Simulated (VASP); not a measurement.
# TeMoS: single point with PBE+D3(BJ)

The system is TeMoS, a slab with vacuum.

```
Mo S Te
1.0
     3.27762    0.00000    0.00000
    -1.63881    2.83850    0.00000
     0.00000    0.00000   32.00000
Mo S Te
1 1 1
Direct
  0.00000 0.00000 0.50568
  0.33333 0.66667 0.55192
  0.66667 0.33333 0.44241
```

The cell was built by a generator and needn't be a form met in nature.

| Item | Value |
| --- | --- |
| Program | VASP 6.6.1 |
| Task | single point |
| Functional | PBE |
| Dispersion | D3(BJ) |
| Potentials or basis | VASP PAW PBE potentials, release 64 (Mo_sv, S, Te) |
| Cutoff | 520 eV |
| k mesh | 12 × 12 × 1 |
| Occupations | gaussian, width 0.02 eV |
| Spin | no spin polarisation |

| Property | Result |
| --- | --- |
| Largest force | 0.012 eV/Å |
| Band gap on the k mesh | 0.34 eV, indirect (least direct gap 0.56 eV) |
| Dispersion energy per atom | -0.368 eV |

Forces on the atoms (eV/Å):
```
Mo   0.000  0.000  0.012
S    0.000  0.000 -0.002
Te   0.000  0.000 -0.010
```

Levels at points of the mesh, in eV from the valence-band top:
```tsv
k point	band 10	band 11	band 12	band 13	band 14	band 15	band 16	band 17
(0.00, 0.00, 0.00)	-3.10	-0.45	-0.45	-0.41	1.56	1.56	3.38	4.14
(0.50, 0.00, 0.00)	-3.31	-2.65	-1.41	-0.42	1.43	1.44	3.38	3.46
```

Run time: 2.6 min on 1 thread of Intel(R) Xeon(R) Platinum 8488C (Sapphire Rapids), with other jobs on the host, peak memory 0.43 GiB.

Caveat: spin-orbit coupling is left out, which moves the levels of the heavy elements.
